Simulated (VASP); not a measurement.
BAs (relaxed from the zinc blende structure, space group F-43m) is relaxed at rising pressure, each step from the one before. Symmetry mostly holds the structure type, and other phases were not tried. The k-mesh is the same at every pressure.

Data:

```xyz
2
Lattice="0.0000 2.3890 2.3890 2.3890 0.0000 2.3890 2.3890 2.3890 0.0000" Properties=species:S:1:pos:R:3 pbc="T T T"
B      0.0000     0.0000     0.0000
As     1.1945     1.1945     1.1945
```

Calculation: PBEsol GGA, VASP's PBE PAW potentials (set 64) (plane waves; VASP 6.6.1). Numerical set-up: 620 eV cut-off, 10×10×10 Γ-centred mesh, Gaussian smearing of 0.050 eV, potentials B As.

| P (GPa) | V (Å³/atom) | H − H(0) (eV/atom) | space group | k-mesh |
|---|---|---|---|---|
| 0 | 13.64 | 0.000 | F-43m | 10×10×10 |
| 5 | 13.19 | 0.418 | F-43m | 10×10×10 |
| 10 | 12.81 | 0.824 | F-43m | 10×10×10 |
| 20 | 12.19 | 1.603 | F-43m | 10×10×10 |
| 30 | 11.68 | 2.347 | F-43m | 10×10×10 |
| 45 | 11.06 | 3.410 | F-43m | 10×10×10 |

Pressures at which the relaxation failed are left out.

Zinc blende (F-43m) is the known phase of BAs at ambient pressure.
